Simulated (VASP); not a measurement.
A cell of HgTe (zinc blende) near equilibrium:

```xyz
2
Lattice="0.0000 3.3269 3.3269 3.3269 0.0000 3.3269 3.3269 3.3269 0.0000" Properties=species:S:1:pos:R:3 pbc="T T T"
Hg     0.0000     0.0000     0.0000
Te     1.6635     1.6635     1.6635
```

Calculation: PBE GGA, VASP's PBE PAW potentials (set 64) (plane waves; VASP 6.6.1).

```tsv
run	ΔE (meV/atom)	σxx	σyy	σzz	largest shear component, with its sign (GPa)	largest force (eV/Å)
as it is	0.0	0.01	0.01	0.01	0.00	0.000
after one change	15.1	0.37	0.14	0.37	-1.16	0.401
```
Stress is in GPa, positive when the cell is compressed.

### Question
Name the change that produced these shifts.
A. biaxial strain of -1.5 % in the xz plane
B. atom 1 (Hg) moved by 0.050 Å along z
C. atom 1 (Hg) moved by -0.150 Å along y
D. isotropic strain of -1.5 %

### Answer
C, atom 1 (Hg) moved by -0.150 Å along y

The compound is HgTe in the zinc blende structure.
